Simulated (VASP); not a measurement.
Level of theory: PBEsol GGA, VASP's PBE PAW potentials (set 64) (plane waves; VASP).

A VASP calculation is set up with these files.

### INCAR
```
# general
SYSTEM               =  SnO2
PREC                 =  Accurate
ENCUT                =  620
LREAL                =  .FALSE.
LASPH                =  .TRUE.

# electronic loop
EDIFF                =  1E-6
NELM                 =  100
ALGO                 =  Normal
LMAXMIX              =  4

# smearing
ISMEAR               =  0
SIGMA                =  0.05

# functional
GGA                  =  PS

# ions
IBRION               =  2
NSW                  =  30
ISIF                 =  3
EDIFFG               =  -0.01

# output
LWAVE                =  .FALSE.
LCHARG               =  .FALSE.

# other
LATTICE_CONSTRAINTS  =  .FALSE. .FALSE. .TRUE.
```

KPOINTS:
```
Automatic
0
gamma
  5 5 7
```

POSCAR:
```
SnO2
1
    4.7701778429     0.0000000000     0.0000000000
    0.0000000000     4.7701778429     0.0000000000
    0.0000000000     0.0000000000     3.2197953572
Sn O
2 4
Direct
  0.0000000000   0.0000000000   0.0000000000
  0.5000000000   0.5000000000   0.5000000000
  0.3063833544   0.3063833544   0.0000000000
  0.8063833544   0.1936166456   0.5000000000
  0.1936166456   0.8063833544   0.5000000000
  0.6936166456   0.6936166456   0.0000000000
```

POTCAR, in this order: Sn_d O (PBE.64 set). Program: vasp_std.

Output

### OSZICAR
```
       N       E                     dE             d eps       ncg     rms          rms(c)
DAV:   1     0.701407432487E+03    0.70141E+03   -0.29085E+04  1627   0.291E+03
DAV:   2     0.674526049935E+02   -0.63395E+03   -0.61093E+03  1625   0.751E+02
DAV:   3    -0.390087310253E+02   -0.10646E+03   -0.10485E+03  1691   0.243E+02
DAV:   4    -0.449433781932E+02   -0.59346E+01   -0.59028E+01  1740   0.625E+01
DAV:   5    -0.451298779624E+02   -0.18650E+00   -0.18640E+00  1868   0.114E+01    0.148E+01
DAV:   6    -0.396849642126E+02    0.54449E+01   -0.21412E+01  2381   0.692E+01    0.574E+00
DAV:   7    -0.397368774218E+02   -0.51913E-01   -0.17801E+00  1656   0.801E+00    0.321E+00
DAV:   8    -0.396949934411E+02    0.41884E-01   -0.27081E-01  2158   0.480E+00    0.713E-01
DAV:   9    -0.396811996723E+02    0.13794E-01   -0.71552E-02  2304   0.374E+00    0.136E-01
DAV:  10    -0.396816338658E+02   -0.43419E-03   -0.48664E-03  2172   0.655E-01    0.413E-02
DAV:  11    -0.396816754151E+02   -0.41549E-04   -0.19264E-04  2340   0.151E-01    0.193E-02
DAV:  12    -0.396816768091E+02   -0.13940E-05   -0.11243E-05  1853   0.294E-02    0.129E-02
DAV:  13    -0.396816740071E+02    0.28020E-05   -0.12363E-05  1850   0.452E-02    0.250E-03
DAV:  14    -0.396816741423E+02   -0.13515E-06   -0.86501E-07  1087   0.936E-03
   1 F= -.39681674E+02 E0= -.39681674E+02  d E =-.396817E+02
       N       E                     dE             d eps       ncg     rms          rms(c)
DAV:   1    -0.396828251336E+02   -0.11511E-02   -0.44010E-02  1909   0.264E+00    0.223E-01
DAV:   2    -0.396820472355E+02    0.77790E-03   -0.26671E-03  2166   0.586E-01    0.101E-01
DAV:   3    -0.396818009353E+02    0.24630E-03   -0.46955E-04  2118   0.416E-01    0.291E-02
DAV:   4    -0.396817839888E+02    0.16946E-04   -0.91939E-05  2212   0.134E-01    0.780E-03
DAV:   5    -0.396817849698E+02   -0.98097E-06   -0.19701E-05  2173   0.456E-02    0.366E-03
DAV:   6    -0.396817852411E+02   -0.27134E-06   -0.87134E-07  1052   0.928E-03
   2 F= -.39681785E+02 E0= -.39681785E+02  d E =-.111099E-03
       N       E                     dE             d eps       ncg     rms          rms(c)
DAV:   1    -0.396818425688E+02   -0.57599E-04   -0.19866E-03  1915   0.566E-01    0.473E-02
DAV:   2    -0.396818079378E+02    0.34631E-04   -0.12178E-04  2180   0.126E-01    0.216E-02
DAV:   3    -0.396817964771E+02    0.11461E-04   -0.21371E-05  2085   0.886E-02    0.617E-03
DAV:   4    -0.396817949554E+02    0.15217E-05   -0.28621E-06  1321   0.281E-02    0.135E-03
DAV:   5    -0.396817947809E+02    0.17442E-06   -0.16159E-06  1060   0.148E-02
   3 F= -.39681795E+02 E0= -.39681795E+02  d E =-.120639E-03
```

**OUTCAR**
```
------------------------ aborting loop because EDIFF is reached ----------------------------------------
  FORCE on cell =-STRESS in cart. coord.  units (eV):
  Direction    XX          YY          ZZ          XY          YZ          ZX
  --------------------------------------------------------------------------------------
  Total        0.0338633      0.0338633      0.0227112      0.0000000      0.0000000      0.0000000
  in kB        0.7413790      0.7413790      0.4972222      0.0000000      0.0000000      0.0000000
  external PRESSURE =       0.6599934 kB  Pullay stress =       0.0000000 kB
  volume of cell :       73.18
      direct lattice vectors                 reciprocal lattice vectors
     4.770177843  0.000000000  0.000000000     0.209635790  0.000000000  0.000000000
     0.000000000  4.770177843  0.000000000     0.000000000  0.209635790  0.000000000
     0.000000000  0.000000000  3.216104083     0.000000000  0.000000000  0.310935211
 POSITION                                       TOTAL-FORCE (eV/Angst)
 -----------------------------------------------------------------------------------
      0.00000      0.00000      0.00000        -0.000000      0.000000      0.000000
      2.38509      2.38509      1.60805        -0.000000      0.000000      0.000000
      1.46114      1.46114      0.00000        -0.006967     -0.006967     -0.000000
      3.84623      0.92395      1.60805        -0.006967      0.006967      0.000000
      0.92395      3.84623      1.60805         0.006967     -0.006967     -0.000000
      3.30904      3.30904      0.00000         0.006967      0.006967      0.000000
 -----------------------------------------------------------------------------------
    total drift:                                0.000000      0.000000     -0.000000
  FREE ENERGIE OF THE ION-ELECTRON SYSTEM (eV)
  ---------------------------------------------------
  free  energy   TOTEN  =       -39.6817947809 eV

  energy  without entropy=      -39.6817947809  energy(sigma->0) =      -39.68179478

 reached required accuracy - stopping structural energy minimisation
```
(Selected blocks of OUTCAR.)

File CONTCAR:
```
SnO2
   1.00000000000000
     4.7701778428999999    0.0000000000000000    0.0000000000000000
     0.0000000000000000    4.7701778428999999    0.0000000000000000
     0.0000000000000000    0.0000000000000000    3.2161040827935929
  Sn              O
     2     4
Direct
     0.0000000000000000    0.0000000000000000    0.0000000000000000
     0.5000000000000000    0.5000000000000000    0.5000000000000000
     0.3063072782376060    0.3063072782376060    0.0000000000000000
     0.8063072782376061    0.1936927217623940    0.5000000000000000
     0.1936927217623940    0.8063072782376061    0.5000000000000000
     0.6936927217623939    0.6936927217623939    0.0000000000000000
```

OUTCAR:
```
 val. band max:        5.7541797484   @ k =   0.0000   0.0000   0.0000

 cond. band min:       6.6463210644   @ k =   0.0000   0.0000   0.0000


 Fermi energy:         6.0155903049

 k-point     1 :       0.0000    0.0000    0.0000
  band No.  band energies     occupation
      1     -15.2444      2.00000
      2     -14.4974      2.00000
      3     -14.2588      2.00000
      4     -14.2335      2.00000
      5     -14.2335      2.00000
      6     -14.1660      2.00000
      7     -14.1183      2.00000
      8     -14.0353      2.00000
      9     -13.9952      2.00000
     10     -13.9952      2.00000
     11     -13.0347      2.00000
     12     -11.2114      2.00000
     13     -11.2114      2.00000
     14      -9.4821      2.00000
     15      -2.3998      2.00000
     16       1.6950      2.00000
     17       1.6950      2.00000
     18       1.7950      2.00000
     19       2.6695      2.00000
     20       3.7156      2.00000
     21       3.7867      2.00000
     22       4.4807      2.00000
     23       4.4807      2.00000
     24       4.9783      2.00000
     25       4.9783      2.00000
     26       5.7542      2.00000
     27       6.6463      0.00000
     28      11.5764      0.00000
     29      11.7737      0.00000
     30      11.7737      0.00000
     31      15.8787      0.00000

 k-point     2 :       0.2000    0.0000    0.0000
  band No.  band energies     occupation
      1     -15.1854      2.00000
      2     -14.5662      2.00000
      3     -14.2584      2.00000
      4     -14.2311      2.00000
      5     -14.2309      2.00000
      6     -14.2105      2.00000
      7     -14.1093      2.00000
      8     -14.0420      2.00000
      9     -13.9983      2.00000
     10     -13.9981      2.00000
     11     -12.9120      2.00000
     12     -11.4642      2.00000
     13     -10.9880      2.00000
     14      -9.5718      2.00000
     15      -2.1370      2.00000
     16       1.0179      2.00000
     17       1.8841      2.00000
...
```

Unless said otherwise, spin-orbit coupling is left out, though it shifts the bands of the heavy elements here.

The compound is SnO2 in the rutile structure. This cell is a film held at an in-plane strain of +0 % and +0 %. Symmetry was kept, so distortions that lower it aren't found.
